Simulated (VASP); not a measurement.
Output of a VASP run:

### OSZICAR
```
       N       E                     dE             d eps       ncg     rms          rms(c)
DAV:   1    -0.244773191646E+02   -0.24477E+02   -0.11224E+00  1068   0.882E+00    0.241E+00
DAV:   2    -0.244963758029E+02   -0.19057E-01   -0.11028E-01  1256   0.172E+00    0.154E+00
DAV:   3    -0.244928135030E+02    0.35623E-02   -0.98370E-03  1424   0.546E-01    0.933E-01
DAV:   4    -0.244920831183E+02    0.73038E-03   -0.24198E-03  1160   0.243E-01    0.542E-01
DAV:   5    -0.244918909867E+02    0.19213E-03   -0.73385E-04  1248   0.152E-01    0.298E-01
DAV:   6    -0.244918476739E+02    0.43313E-04   -0.25331E-04  1088   0.873E-02    0.157E-01
DAV:   7    -0.244918343967E+02    0.13277E-04   -0.29993E-05  1016   0.367E-02    0.847E-02
DAV:   8    -0.244918393474E+02   -0.49508E-05   -0.18012E-05   924   0.240E-02
   1 F= -.24491839E+02 E0= -.24491839E+02  d E =-.505803E-12
```

OUTCAR:
```
------------------------ aborting loop because EDIFF is reached ----------------------------------------
  volume of cell :      340.65
      direct lattice vectors                 reciprocal lattice vectors
     4.131159148  0.000000000  0.000000000     0.242062812  0.139755036  0.000000000
    -2.065579574  3.577688597  0.000000000     0.000000000  0.279510073  0.000000000
     0.000000000  0.000000000 23.048305901     0.000000000  0.000000000  0.043387137
 POSITION                                       TOTAL-FORCE (eV/Angst)
 -----------------------------------------------------------------------------------
     -0.00000      2.38513      9.59528        -0.000000      0.000000     -0.297843
      0.00000      0.00000     13.45303         0.000000     -0.000000      0.297843
      0.00000      0.00000      8.01772        -0.000000      0.000000      0.244249
      2.06558      1.19256     11.52415         0.000000      0.000000      0.000000
     -0.00000      2.38513     15.03059         0.000000      0.000000     -0.244249
 -----------------------------------------------------------------------------------
    total drift:                               -0.000401      0.000248     -0.000151
  FREE ENERGIE OF THE ION-ELECTRON SYSTEM (eV)
  ---------------------------------------------------
  free  energy   TOTEN  =       -24.4918393474 eV

  energy  without entropy=      -24.4918393474  energy(sigma->0) =      -24.49183935

  exchange ACFDT corr.  =         0.00000000  see jH, gK, PRB 81, 115126
```
(Selected blocks of OUTCAR.)

POSCAR:
```
Bi2Se3, 1 layers
1
    4.1311591479     0.0000000000     0.0000000000
   -2.0655795739     3.5776885971    -0.0000000000
   -0.0000000000    -0.0000000000    23.0483059007
Bi Se
2 3
Direct
  0.3333330000   0.6666670000   0.4163117094
  0.0000000000   0.0000000000   0.5836882906
  0.0000000000   0.0000000000   0.3478657608
  0.6666670000   0.3333330000   0.5000000000
  0.3333330000   0.6666670000   0.6521342392
```

Question: Reconstruct the remaining input files.

Answer: This is not unique; one that fits is the input of the run itself, HSE06 screened hybrid (exact exchange on a k-mesh reduced by 3x3x1), plane waves, VASP's PBE PAW potentials (set 64).

KPOINTS:
```
kpoints
0
G
 12 12 1
```

### INCAR
```
! general
SYSTEM   = Bi2Se3, 1 layers
PREC     = Normal
ENCUT    = 400
LREAL    = .FALSE.
LASPH    = .TRUE.
ISYM     = 3
SYMPREC  = 1E-4

! electronic loop
EDIFF    = 1E-5
NELM     = 50
NELMIN   = 4
ALGO     = Normal
LMAXMIX  = 4

! smearing
ISMEAR   = 0
SIGMA    = 0.05

! functional
GGA      = PE
LHFCALC  = .TRUE.
AEXX     = 0.25
HFSCREEN = 0.2
PRECFOCK = Fast

! ions
ISIF     = 0

! output
LWAVE    = .FALSE.
LCHARG   = .FALSE.
LVHAR    = .TRUE.

! other
NKREDX   = 3
NKREDY   = 3
```

POTCAR, in this order: Bi_d Se (PBE.64 set). Program: vasp_std. Read from the step before: WAVECAR.

Exact exchange is summed on a reduced mesh (NKRED).

The cell is a sheet with vacuum, built from Bi2Se3 (tetradymite). The cell's shape comes from a PBE relaxation.
